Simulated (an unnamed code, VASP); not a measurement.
# SnO2 in two plane-wave programs, part 3 of 3

Wanted: the spread between two codes on one cell, functional and k mesh. The cell is taken from a series of runs on this material, whose earlier steps may have relaxed, scaled, displaced or heated it; both programs get it as it stands.

VASP 6.6.1 and the unnamed code.

So far: The structure; VASP: zone-centre phonons, LDA.

## (3) the unnamed code: zone-centre phonons, LDA

Level of this step: the unnamed code beside VASP: Kohn-Sham DFT, plane waves, LDA (unnamed code).

The unnamed code runs on its default PAW (the set named soft_2) files.

The same cell, functional (in two slightly different forms) and mesh now go to the unnamed code, which takes its cutoff from its data sets.

The input, input.yaml:

```yaml
crystal:
  lattice:
    - [3.0393884735, 0.0, 0.0]
    - [-1.5196942368, 2.6321876301, 0.0]
    - [0.0, 0.0, 28.7]
  atoms:
    - { symbol: Sn, position: [0.3333333333, 0.6666666667, 0.3484320557] }
    - { symbol: O, position: [0.6666666667, 0.3333333333, 0.3905390016] }
    - { symbol: O, position: [0.6666666667, 0.3333333333, 0.3063251098] }
  periodic: [true, true, false]
kpoints:
  mp_grid: { grid: [12, 12, 1] }
hamiltonian:
  xc: lda
scf:
  occupations: { method: fixed }
output:
  eigenvalues: true
phonons:
  method: dfpt
  dielectric: true
  raman: true
```

The run is started by

```
$ dft run input.yaml --threads 8 --pin off --max-ram 14336MiB --backend cpu --events-out ev --progress --plain --runs-dir out
```

Numbers of over 12 decimals in the logs are rounded to 6 here.

The log of the run:

```text
Warning: phonons.dielectric: true without phonons.rigid_motions: the static dielectric tensor ε⁰ will be withheld (ε∞, Z* and the rows of modes are given); for a crystal or a slab, whose only rigid motions are the translations, set phonons.rigid_motions: translations
Warning: crystal.symmetry: narrowed to the stabiliser of the run's FFT grids — unitary ops 12 → 6. A phonons.method: dfpt run fills in the rows of the dynamical matrix that it does not solve by its symmetry operations, which is exact only for operations that map its FFT grids onto themselves: filled in by any other, the frequencies could depend on the order in which like atoms are typed, or, by more than the grids' own error, on where the crystal sits among the grids' points. Excluded: 6 operations. The run can therefore solve more perturbations, solve them on more k-points, or both, and cost more. [rest of the remark cut]
Engine: dft, aarch64-unknown-linux-gnu
Pseudopotentials: kind: paw
Pseudopotential: Sn, paw, valence charge 14, recommended cutoff 420 eV (normal), Sn.paw
Pseudopotential: O, paw, valence charge 6, recommended cutoff 420 eV (normal), O.paw
Functional definition: SPW92
  exchange = slater_x
  correlation = pw_c
Crystal: 3 atoms, lattice volume = 229.607 Å³
Basis set: ecut = 420 eV, 4451 PW (Γ), exchange–correlation on 48×48×384 points (8 copies of the dense FFT grid, shifted against one another)
Bands: 17, of which v1, the nominal top of the filled ones, is band 13 counted from 1 (12 counted from 0)
Symmetry: 12 space group operations
k-points: 43 of 144 (irreducible under 2 space group operations, time reversal used)
Non-local potential: Sn, projectors of the file, l = 0: 2, l = 1: 2, l = 2: 2, l = 3: 2
Non-local potential: O, projectors of the file, l = 0: 2, l = 1: 2, l = 2: 1
PAW form: soft (Blöchl's): semilocal exchange-correlation on the pseudo side does not see the compensation charge
PAW frozen core: Sn, regenerated for the run's functional, and the local potential with it (the file was generated under x = pbe(κ = 0.804, μ = 0.219515), c = pbe(β = 0.066725))
PAW frozen core: O, regenerated for the run's functional, and the local potential with it (the file was generated under x = pbe(κ = 0.804, μ = 0.219515), c = pbe(β = 0.066725))
PAW one-centre angular grid: Sn, 590 points (default); XC on 64 Gauss nodes
PAW one-centre angular grid: O, 110 points (default); XC on 64 Gauss nodes
Initial density: superposition of atomic densities (neutral atoms: chi_scale 0, normalization atom), corrected by the library's trained network
Initial wavefunctions: pseudopotential atomic-orbital guess
Functional: x = slater, c = lda
SCF iter   1: F=—  HF=-6987.980722 eV  |F-HF|=—  |Δ(HF+E_count)|=         —  Δρ=8.41e-3  dr2=1.44e-1  ethr=1.77e-3  ⟨swp⟩=7.9  Hψ=4901  notcnv=0  defer=84
preconditioner: auto → none  [insulator: Δε(μ)=0.513 eV  Ē_g=18.855 eV  n_scr=16 (ndim 8)  ℏωp=12.5 eV  f_vac=0.812  ε∞_Penn≈1.4]
SCF iter   2: F=—  HF=-6987.953540 eV  |F-HF|=—  |Δ(HF+E_count)|=   2.72e-2  Δρ=5.32e-3  dr2=5.13e-2  ethr=5.55e-4  ⟨swp⟩=3.4  Hψ=1944  notcnv=0  defer=83
SCF iter   3: F=—  HF=-6987.938933 eV  |F-HF|=—  |Δ(HF+E_count)|=   1.46e-2  Δρ=1.38e-3  dr2=2.07e-3  ethr=1.97e-4  ⟨swp⟩=3.4  Hψ=1395  notcnv=0  defer=86
SCF iter   4: F=—  HF=-6987.938634 eV  |F-HF|=—  |Δ(HF+E_count)|=   2.99e-4  Δρ=2.51e-4  dr2=1.07e-4  ethr=7.96e-6  ⟨swp⟩=3.2  Hψ=1665  notcnv=0  defer=86
SCF iter   5: F=—  HF=-6987.938566 eV  |F-HF|=—  |Δ(HF+E_count)|=   6.82e-5  Δρ=8.31e-5  dr2=7.55e-6  ethr=4.12e-7  ⟨swp⟩=3.3  Hψ=1877  notcnv=0  defer=86
SCF iter   6: F=—  HF=-6987.938569 eV  |F-HF|=—  |Δ(HF+E_count)|=   3.18e-6  Δρ=2.68e-5  dr2=8.40e-7  ethr=2.90e-8  ⟨swp⟩=3.1  Hψ=1610  notcnv=0  defer=86
SCF iter   7: F=—  HF=-6987.938627 eV  |F-HF|=—  |Δ(HF+E_count)|=   5.73e-5  Δρ=2.69e-6  dr2=9.13e-9  ethr=3.23e-9  ⟨swp⟩=2.7  Hψ=1631  notcnv=0  defer=86
iter 8 met the thresholds in force, and the SCF goes on: an eigenvalue changes by 2.35 meV, over its tolerance of 1.06 meV (output.eigenvalues, Limitations)
SCF iter   8: F=-6987.938627 eV  HF=-6987.938627 eV  |F-HF|=3.16e-9  |Δ(HF+E_count)|=   4.76e-7  Δρ=2.24e-7  dr2=7.83e-11  ethr=1.00e-12  ⟨swp⟩=25.2  Hψ=10809  notcnv=0
SCF iter   9: F=-6987.938627 eV  HF=-6987.938627 eV  |F-HF|=1.82e-12  |Δ(HF+E_count)|=   3.11e-9  Δρ=6.81e-8  dr2=7.07e-12  ethr=1.00e-12  ⟨swp⟩=9.6  Hψ=5084  notcnv=0
SCF 1 converged in 9 iterations: F = -6987.938627 eV  dr2 = 7.07e-12
  greatest PAW one-centre occupation: 0.996 electrons in one spin orbital (limit 2), on the Sn atom at site 0 (counted from 0), in its partial waves of l = 2
DFPT response loops at Γ: preconditioner auto → none (the input reference at scf.mixing.eps_inf says where Resta's filter doesn't serve); β = 0.50; Broyden in place of MSR1
── the response to a field inside a basis, on 18×18×2 k-points: an SCF that follows is theirs, and a resumed run solves both again ──
Bands: 14, of which v1, the nominal top of the filled ones, is band 13 counted from 1 (12 counted from 0)
k-points: 171
Initial density: handed on by an earlier stage of this run
Initial wavefunctions: pseudopotential atomic-orbital guess (no wavefunctions were taken with the density)
Eigensolver: Dense (171 Hₖ)
SCF iter   1: F=—  HF=-6987.943694 eV  |F-HF|=—  |Δ(HF+E_count)|=         —  Δρ=2.81e-4  dr2=3.24e-5  ethr=1.00e-1
preconditioner: auto → none  [insulator: Δε(μ)=0.705 eV  Ē_g=15.247 eV  n_scr=16 (ndim 8)  ℏωp=12.5 eV  f_vac=0.811  ε∞_Penn≈1.7]
SCF iter   2: F=—  HF=-6987.943685 eV  |F-HF|=—  |Δ(HF+E_count)|=   8.26e-6  Δρ=1.22e-4  dr2=1.14e-5  ethr=1.24e-7
SCF iter   3: F=—  HF=-6987.943685 eV  |F-HF|=—  |Δ(HF+E_count)|=   7.38e-7  Δρ=6.51e-5  dr2=4.15e-6  ethr=4.40e-8
SCF iter   4: F=—  HF=-6987.943684 eV  |F-HF|=—  |Δ(HF+E_count)|=   1.05e-6  Δρ=7.85e-6  dr2=6.31e-8  ethr=1.59e-8
SCF iter   5: F=—  HF=-6987.943684 eV  |F-HF|=—  |Δ(HF+E_count)|=   3.05e-9  Δρ=2.22e-6  dr2=3.33e-9  ethr=2.43e-10
SCF iter   6: F=-6987.943684 eV  HF=-6987.943684 eV  |F-HF|=8.19e-12  |Δ(HF+E_count)|=  4.33e-10  Δρ=1.58e-7  dr2=2.71e-11  ethr=1.28e-11
SCF 1 converged in 6 iterations: F = -6987.943684 eV  dr2 = 2.71e-11
DFPT response loops at Γ: mixed as the last ones told, above
DFPT response loops at Γ: mixed as the last ones told, above
SCF converged after 9 iterations
an eigenvalue changed by more than its tolerance at an iteration that met the thresholds in force, so the SCF went on 1 time: the last check found none over its tolerance
Free energy (F): -6987.938627 eV
Harris-Foulkes:  -6987.938627 eV  (|F-HF|=1.82e-12)
Internal energy: -6987.938627 eV  (E = F + TS)
E sigma→0 (E₀):  -6987.938627 eV
Fermi energy:    -8.787876 eV
--- Per-component energies (eV) ---
  E_band       = -534.928310
  E_kinetic    = 537.298787
  E_local      = -47852.089301  (includes V_loc(G=0)·N_el)
  E_nonlocal   = 74.475913
  E_hartree    = 23714.645203
  E_xc         = -521.264102
  E_vxc        = -282.288389  (∫ρ·V_xc dr)
  E_paw        = -4297.181535  (= ΣΔE_a)
  E_vpaw       = -441.620404  (= ΣTr[D̂ρ^β])
  E_aug_tail   = 0.004820  (compensation charges beyond the density's cutoff)
  E_ewald      = 21355.552847
  E_core_change = 0.618741  (= ΣΔE_core)
  E_smearing   = -0.000000  (= −TS)
  E_closure    = 0.000000  (closes the sum)
  Σ components = -6987.938627   (vs F -6987.938627, Δ=0.00e0)
--- Band table (eV; the first three rows and the last of 43) ---
  k-point 0: bands = [... 9 lower, -10.2145, -9.6526, -9.6526, -9.5539, -8.1265, -2.8922, -0.3473, -0.0900]
  k-point 1: bands = [... 9 lower, -10.3184, -9.9381, -9.6636, -9.5081, -7.6658, -2.5417, -0.2229, 0.0590]
  k-point 2: bands = [... 9 lower, -10.6168, -10.5954, -9.6937, -9.3860, -6.8357, -1.6856, -0.2324, 0.2848]
  k-point 42: bands = [... 9 lower, -12.2935, -11.9791, -10.4414, -8.8678, -4.5050, -3.1666, 1.0317, 1.3919]
--- Phonons (Γ-DFPT): 6 representative perturbations + reference, on 43 of 144 k-points (Σ response iterations 25) ---
  ASR residual: 2.574e-4 → 0.000e0 eV/Å²; symmetrization residual: 1.273e-5 eV/Å²
  The last average, over the group as it would stand without the narrowing to the FFT grids, took up to 1.113e-6 eV/Å² of the zone centre's force constants
  ASR residual per site (eV/Å²): 2.57e-4 1.72e-5 1.94e-5
  Γ frequencies (cm⁻¹): 0.00 0.00 0.00 67.99 67.99 354.70 354.70 540.10 648.34
  ε∞ (high-frequency dielectric tensor):
        1.793001     0.000000     0.000000
        0.000000     1.793001     0.000000
        0.000000     0.000000     1.118826
  α∞ (the layer's polarisability for a field applied outside it; Å, Gaussian; ε∞ is over the cell's 28.700 Å):
        1.811114     0.000000     0.000000
        0.000000     1.811114     0.000000
        0.000000     0.000000     0.271383
  ε⁰ (static dielectric tensor): not given — the deck does not say what the cell's rigid motions are, and on a molecule in a box or a wire the rigid rotations would enter the sum over the modes at Γ. For a crystal or a slab, whose only rigid motions are the translations, set phonons.rigid_motions: translations.
  Born effective charges Z* (e; rows j = field, columns β = displacement):
    site 0:
         4.13637   -0.00000   -0.00000
         0.00000    4.13637    0.00000
         0.00000    0.00000    0.55898
    site 1:
        -2.06818    0.00000   -0.00000
         0.00000   -2.06818   -0.00000
        -0.00000   -0.00000   -0.27949
    site 2:
        -2.06818    0.00000    0.00000
        -0.00000   -2.06818    0.00000
         0.00000    0.00000   -0.27949
  Z* charge neutrality: 2.596e-3 e pre-enforcement
  solved inside a basis spanned on kpoints, on 18×18×2 k-points transformed towards the longest dipole: ε∞ is read to err by 4.2e-3, Z* by 2.2e-2 e (field_mesh: kpoints solves on kpoints); Z* is corrected for what the basis lacks
  Raman tensors (in the event stream and the table raman_tensors.tsv): an entry may err by 1.8e-2 Å², one of the second-order susceptibility by 1.6e-3 pm/V (basis, points and sum rule); their sum over the sites missed zero by 2.449e-5 Å² ahead of its enforcement
  optical modes at Γ without the LO–TO term, one row a degenerate level:
      ω (cm⁻¹)  modes    IR ((D/Å)²/amu)  static Raman (Å⁴/amu)  depolarisation
         67.99      2             0.0000                 0.0069           0.750
        354.70      2            31.3225                64.4546           0.750
        540.10      1             0.2860                 0.0000               —
        648.34      1             0.0000               141.6033           0.102
```

Elapsed: 3.7 min, on 8 threads of Arm Neoverse V2, shared host; peak memory 3 GiB.

The column dr2 measures how far the density is from self-consistency, as an energy; F and HF (Harris–Foulkes) agree once it is small.

## (4) Differences

Known differences besides the potentials themselves: fixed occupations in the unnamed code, narrow Gaussian smearing in VASP; the unnamed code cuts the interaction across the vacuum, VASP repeats the sheet without a dipole correction; VASP's response is taken on the typed mesh, the unnamed code refines its own for the field response alone; the cutoff is 420 eV in the unnamed code and 600 eV in VASP; VASP's log shows a relativistic correction to its local exchange, the unnamed code's none; VASP's log repeats an internal error in its field response. Total energies have different zeros and are not compared.

The two programs side by side:

| quantity | unnamed code | VASP | difference |
| --- | --- | --- | --- |
| optical mode 1 to 2 (cm⁻¹) | 68.0 | 97.6 | -30.35 % |
| optical mode 3 to 4 (cm⁻¹) | 354.7 | 361.5 | -1.87 % |
| optical mode 5 (cm⁻¹) | 540.1 | 539.6 | +0.10 % |
| optical mode 6 (cm⁻¹) | 648.3 | 650.2 | -0.29 % |

Not compared: the dielectric constant (it scales with the vacuum, whose height the programs need not share). Modes are paired by rising frequency, not by their patterns, so a pair may set unlike modes beside each other; they are those without the splitting of longitudinal modes. Where the cell holds vacuum, a pressure given here is an average over it and none of the material.

## (5) Outcome

```json
{"r.m.s. difference of the optical zone-centre modes, each program's sorted by frequency (zone-centre phonons, LDA)": "18 cm⁻¹", "difference in optical mode 1 to 2 (zone-centre phonons, LDA)": "-30.4 %"}
```

**Reading.** The r.m.s. difference of the optical zone-centre modes, each program's sorted by frequency is 18 cm⁻¹ (zone-centre phonons, LDA). Among the rows given in per cent, the largest difference of the zone-centre phonons, LDA pair is in optical mode 1 to 2, -30.4 %. What causes the difference of the zone-centre phonons, LDA pair stays open here. How closely two codes agree says nothing of how well the functional describes the real material.

[Lines on the potential files, build, host, timing and source positions are cut from VASP's logs without a mark.]

[Logs are printed without paths, hosts, clocks, repeated set-up lines and the standing remarks that a program may print on its own settings, such as how far it seeks lower states.]

[Hosts, paths, dates, database ids (printed as entryN), source tags and the programs' standing remarks are cut or masked in the printed files.]

[VASP runs that did not converge can be left out without a line of their own.]
